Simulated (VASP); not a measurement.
# ZnBr2 (R3m) in VASP: further runs, part 2 of 2

VASP 6.6.1. The steps go on from the part before.

### 3 Single point, PBE (hydrostatic strain -2.0%)

Contents of INCAR:

```
SYSTEM = ZnBr2
PREC = Accurate
ENCUT = 520
EDIFF = 1E-6
ISMEAR = -1
SIGMA = 0.02
LREAL = .False.
LASPH = .True.
NELM = 100
ALGO = Normal
ISIF = 2
LWAVE = .False.
LCHARG = .False.
GGA = PE
NBANDS = 20
```

Contents of KPOINTS:

```
regular mesh
0
Gamma
  8 8 8
  0 0 0
```

Contents of POSCAR:

```
ZnBr2
1.0
    1.7777666127      1.0263940324      6.4164973176
   -1.7777666127      1.0263940324      6.4164973176
    0.0000000000     -2.0527880647      6.4164973176
Zn Br
1 2
Direct
    0.0000052349      0.0000052349      0.0000052349
    0.4183367663      0.4183367663      0.4183367663
    0.2483246654      0.2483246654      0.2483246654
```

Potentials or basis: VASP PAW PBE potentials, release 64 (Zn, Br).

The run is started by

```bash
cat potpaw_PBE.64/Zn/POTCAR potpaw_PBE.64/Br/POTCAR > POTCAR
mpirun -np 1 vasp_std > vasp.out
```

OUTCAR:

```text
SYSTEM = ZnBr2
   PREC = Accurate
   ENCUT = 520
   EDIFF = 1E-6
   ISMEAR = -1
   LREAL = .False.
   LASPH = .True.
   NELM = 100
   ISIF = 2
   GGA = PE

 ion  position               nearest neighbor table
   1  0.000  0.000  0.000-   2 2.63   2 2.63   2 2.63   3 2.63   3 2.63   3 2.63
   2  0.418  0.418  0.418-   1 2.63   1 2.63   1 2.63
   3  0.248  0.248  0.248-   1 2.63   1 2.63   1 2.63

  LATTYP: Found a trigonal (rhomboedric) cell.
 ALAT       =     6.7368669770
 COS(alpha) =     0.8607280864

  Lattice vectors:

 A1 = (   1.7777666127,   1.0263940324,   6.4164973176)
 A2 = (  -1.7777666127,   1.0263940324,   6.4164973176)
 A3 = (   0.0000000000,  -2.0527880647,   6.4164973176)

Analysis of symmetry for initial positions (statically):
=====================================================================
 Subroutine PRICEL returns:
 Original cell was already a primitive cell.

 Routine SETGRP: Setting up the symmetry group for a
 trigonal (rhombohedral) supercell.

 Subroutine GETGRP returns: Found  6 space group operations
 (whereof  6 operations were pure point group operations)
 out of a pool of 12 trial point group operations.

The static configuration has the point symmetry C_3v.

Analysis of symmetry for dynamics (positions and initial velocities):
=====================================================================
 Subroutine PRICEL returns:
 Original cell was already a primitive cell.

 Routine SETGRP: Setting up the symmetry group for a
 trigonal (rhombohedral) supercell.

 Subroutine GETGRP returns: Found  6 space group operations
 (whereof  6 operations were pure point group operations)
 out of a pool of 12 trial point group operations.

The dynamic configuration has the point symmetry C_3v.

 Subroutine INISYM returns: Found  6 space group operations
 (whereof  6 operations are pure point group operations),
 and found     1 'primitive' translations

----------------------------------------------------------------------------------------

                                     Primitive cell

  volume of cell :      70.2487

  direct lattice vectors                    reciprocal lattice vectors
     1.777766613  1.026394032  6.416497318     0.281251766  0.162380783  0.051949423
    -1.777766613  1.026394032  6.416497318    -0.281251766  0.162380783  0.051949423
     0.000000000 -2.052788065  6.416497318     0.000000000 -0.324761566  0.051949423

  length of vectors
     6.736866977  6.736866977  6.736866977     0.328890282  0.328890282  0.328890282

  position of ions in fractional coordinates (direct lattice)
     0.000005235  0.000005235  0.000005235
     0.418336766  0.418336766  0.418336766
     0.248324665  0.248324665  0.248324665

  ion indices of the primitive-cell ions
   primitive index   ion index
                 1           1
                 2           2
                 3           3

----------------------------------------------------------------------------------------

 KPOINTS: regular mesh

Automatic generation of k-mesh.
 Grid dimensions read from file:
 generate k-points for:    8    8    8

 Generating k-lattice:

  Cartesian coordinates                     Fractional coordinates (reciprocal lattice)
     0.035156471  0.020297598  0.006493678     0.125000000 -0.000000000 -0.000000000
    -0.035156471  0.020297598  0.006493678    -0.000000000  0.125000000 -0.000000000
     0.000000000 -0.040595196  0.006493678     0.000000000  0.000000000  0.125000000

  Length of vectors
     0.041111285  0.041111285  0.041111285

  Shift w.r.t. Gamma in fractional coordinates (k-lattice)
     0.000000000  0.000000000  0.000000000

 Subroutine IBZKPT returns following result:
 ===========================================

 Found     65 irreducible k-points:

 Following reciprocal coordinates:
            Coordinates               Weight
  0.000000  0.000000  0.000000      1.000000
  0.125000  0.000000 -0.000000      6.000000
  0.250000  0.000000 -0.000000      6.000000
  0.375000  0.000000  0.000000      6.000000
  0.500000  0.000000 -0.000000      3.000000
  0.125000  0.125000 -0.000000      6.000000
[... 16 lines left out ...]
  0.250000  0.125000  0.125000      6.000000
  0.375000  0.125000  0.125000      6.000000
 [... further k-points ...]
   k-points           NKPTS =     65   k-points in BZ     NKDIM =     65   number of bands    NBANDS=     20
   number of dos      NEDOS =    301   number of ions     NIONS =      3
   total plane-waves  NPLWV = 125000
   dimension x,y,z NGX =    50 NGY =   50 NGZ =   50
   dimension x,y,z NGXF=   100 NGYF=  100 NGZF=  100
   ions per type =               1   2
   NGX,Y,Z   is equivalent  to a cutoff of  12.34, 12.34, 12.34 a.u.
   NGXF,Y,Z  is equivalent  to a cutoff of  24.68, 24.68, 24.68 a.u.
 SYSTEM =  ZnBr2
   PREC   = accura    normal or accurate (medium, high low for compatibility)
   ISTART =      0    job   : 0-new  1-cont  2-samecut
   ICHARG =      2    charge: 1-file 2-atom 10-const
   ISPIN  =      1    spin polarized calculation?
   LNONCOLLINEAR =      F non collinear calculations
   LSORBIT =      F    spin-orbit coupling
   LASPH  =      T    aspherical Exc in radial PAW
   ENCUT  =  520.0 eV  38.22 Ry    6.18 a.u.  12.53 12.53 12.53*2*pi/ulx,y,z
   NELM   =    100;   NELMIN=  2; NELMDL= -5     # of ELM steps
   EDIFF  = 0.1E-05   stopping-criterion for ELM
   LREAL  =      F    real-space projection
   EDIFFG = 0.1E-04   stopping-criterion for IOM
   NSW    =      0    number of steps for IOM
   IBRION =     -1    ionic relax: 0-MD 1-quasi-New 2-CG
   NFREE  =      0    steps in history (QN), initial steepest desc. (CG)
   ISIF   =      2    stress and relaxation
   ISYM   =      2    0-nonsym 1-usesym 2-fastsym
   POTIM  = 0.5000    time-step for ionic-motion
   TEBEG  =    0.0;   TEEND  =   0.0 temperature during run
   PSTRESS=    0.0 pullay stress
   NELECT =      26.0000    total number of electrons
   NUPDOWN=      -1.0000    fix difference up-down
   EMIN   =  10.00;   EMAX   =-10.00  energy-range for DOS
   EFERMI =   0.00;   METHOD = LEGACY
   ISMEAR =    -1;   SIGMA  =   0.02  broadening in eV -4-tet -1-fermi 0-gaus
   EFERMI_NEDOS =   21; number of points for ismear=-14 and -15
   IALGO  =     38    algorithm
   IMIX   =      4    mixing-type and parameters
     AMIX     =   0.40;   BMIX     =  1.00
     AMIX_MAG =   1.60;   BMIX_MAG =  1.00
  volume/ion in A,a.u.               =      23.42       158.02
  Fermi-wavevector in a.u.,A,eV,Ry     =   1.175402  2.221188 18.797412  1.381571
  Thomas-Fermi vector in A             =   2.311784
   LORBIT       =      0    0 simple, 1 ext, 2 COOP (PROOUT), +10 PAW based schemes
   GGA     = PE    functional components
   LHFCALC =     F    Hartree Fock is set to
   AEXX    =    0.0000 exact exchange contribution
   IVDW    =     0    specifies the selected vdW correction
   LEPSILON=     F    determine dielectric tensor
   LRPA    =     F    only Hartree local field effects (RPA)
 non-spin polarized calculation
  energy-cutoff  :      520.00
  volume of cell :       70.25
 maximum number of plane-waves:      1937
   NGX = 25   NGY = 25   NGZ = 25

 number of electron      25.9999991 magnetization

 Free energy of the ion-electron system (eV)
  ---------------------------------------------------
  ext. energy  EPLUGINS =         0.00000000
  ---------------------------------------------------
  free energy    TOTEN  =        -6.19518390 eV

  energy without entropy =       -6.19518390  energy(sigma->0) =       -6.19518390

 E-fermi :   1.8481     XC(G=0):  -9.3816

 val. band max:        1.4645380505   @ k =   0.5000   0.5000   0.5000
 cond. band min:       3.8318859388   @ k =   0.0000   0.0000   0.0000
 fundamental gap:      2.3673478883
 Fermi energy:         1.8480782523

 k-point     1 :       0.0000    0.0000    0.0000
  band No.  band energies     occupation
      1     -13.5708      2.00000
      2     -12.7249      2.00000
      3      -4.8507      2.00000
      4      -4.6555      2.00000
      5      -4.6555      2.00000
      6      -4.5177      2.00000
[... 12 lines left out ...]
     19      11.7998      0.00000
     20      12.9069      0.00000
[... 507 lines left out ...]
 k-point    24 :       0.3750    0.1250    0.1250
  band No.  band energies     occupation
      1     -13.1343      2.00000
      2     -12.5119      2.00000
      3      -4.7762      2.00000
      4      -4.5714      2.00000
      5      -4.5504      2.00000
      6      -4.5458      2.00000
[... 12 lines left out ...]
     19      11.7057      0.00000
     20      12.1148      0.00000

 [... further k-points ...]
[... 5 lines left out ...]
  --------------------------------------------------------------------------------------
  -------------------------------------------------------------------------------------
  Total        2.4400196      2.4400196      1.7278362      0.0000000      0.0000000      0.0000000
  in kB       55.6500768     55.6500768     39.4071493      0.0000000      0.0000000      0.0000000
  external PRESSURE =      50.2357676 kB  Pullay stress =       0.0000000 kB

 VOLUME and BASIS-vectors are now :
 -----------------------------------------------------------------------------
  energy-cutoff  :      520.00
  volume of cell :       70.25
      direct lattice vectors                 reciprocal lattice vectors
     1.777766613  1.026394032  6.416497318     0.281251766  0.162380783  0.051949423
    -1.777766613  1.026394032  6.416497318    -0.281251766  0.162380783  0.051949423
     0.000000000 -2.052788065  6.416497318     0.000000000 -0.324761566  0.051949423

 POSITION                                       TOTAL-FORCE (eV/Angst)
 -----------------------------------------------------------------------------------
      0.00000      0.00000      0.00010         0.000000     -0.000000     -0.000696
      0.00000      0.00000      8.05277         0.000000      0.000000      0.135405
      0.00000      0.00000      4.78012         0.000000     -0.000000     -0.134709
 -----------------------------------------------------------------------------------
    total drift:                                0.000000     -0.000000     -0.000060

  FREE ENERGIE OF THE ION-ELECTRON SYSTEM (eV)
  ---------------------------------------------------
  free  energy   TOTEN  =        -6.1951839016 eV

  energy  without entropy=       -6.1951839015  energy(sigma->0) =       -6.19518390
```

OSZICAR:

```text
N       E                     dE             d eps       ncg     rms          rms(c)
DAV:   1     0.184453519888E+03    0.18445E+03   -0.12304E+04  2600   0.139E+03
DAV:   2     0.112482218130E+02   -0.17321E+03   -0.16505E+03  2816   0.298E+02
DAV:   3    -0.634554548006E+01   -0.17594E+02   -0.17406E+02  2996   0.945E+01
DAV:   4    -0.665742747959E+01   -0.31188E+00   -0.31158E+00  3180   0.132E+01
DAV:   5    -0.665956165431E+01   -0.21342E-02   -0.21340E-02  2996   0.110E+00    0.714E+00
DAV:   6    -0.622828971319E+01    0.43127E+00   -0.81484E-01  3260   0.305E+01    0.514E+00
DAV:   7    -0.619652525979E+01    0.31764E-01   -0.34681E-01  2972   0.413E+00    0.189E+00
DAV:   8    -0.619531263901E+01    0.12126E-02   -0.18353E-02  2904   0.141E+00    0.341E-01
DAV:   9    -0.619510132573E+01    0.21131E-03   -0.30767E-03  3420   0.989E-01    0.101E-01
DAV:  10    -0.619515595808E+01   -0.54632E-04   -0.36747E-04  2908   0.231E-01    0.451E-02
DAV:  11    -0.619518055927E+01   -0.24601E-04   -0.57524E-05  2988   0.607E-02    0.225E-02
DAV:  12    -0.619518405157E+01   -0.34923E-05   -0.16147E-05  2864   0.304E-02    0.101E-02
DAV:  13    -0.619518390156E+01    0.15002E-06   -0.79189E-07  2196   0.165E-02
   1 F= -.61951839E+01 E0= -.61951839E+01  d E =-.335477E-10
```

stdout:

```text
POSCAR found type information on POSCAR ZnBr
 POSCAR found :  2 types and       3 ions
 scaLAPACK will be used
 LDA part: xc-table for (Slater+PW92), standard interpolation
 POSCAR, INCAR and KPOINTS ok, starting setup
 FFT: planning ... GRIDC
 FFT: planning ... GRID_SOFT
 FFT: planning ... GRID
 WAVECAR not read
 entering main loop
```

Run time: 2.9 min. Hardware: 1 thread of Intel Xeon Platinum 8259CL at 2.50GHz (Skylake/Cascade Lake), shared host; peak memory 0.39 GiB.

What came out:

| Quantity | Value |
| --- | --- |
| Free energy | -6.1952 eV |
| Pressure | 5.0 GPa |
| Largest force | 0.135 eV/Å |
| Band gap on the k mesh | 2.37 eV, indirect (least direct gap 2.50 eV) |

Forces on the atoms (eV/Å):
```
Zn   0.000  0.000 -0.001
Br   0.000  0.000  0.135
Br   0.000  0.000 -0.135
```

A k mesh can miss the band edges.
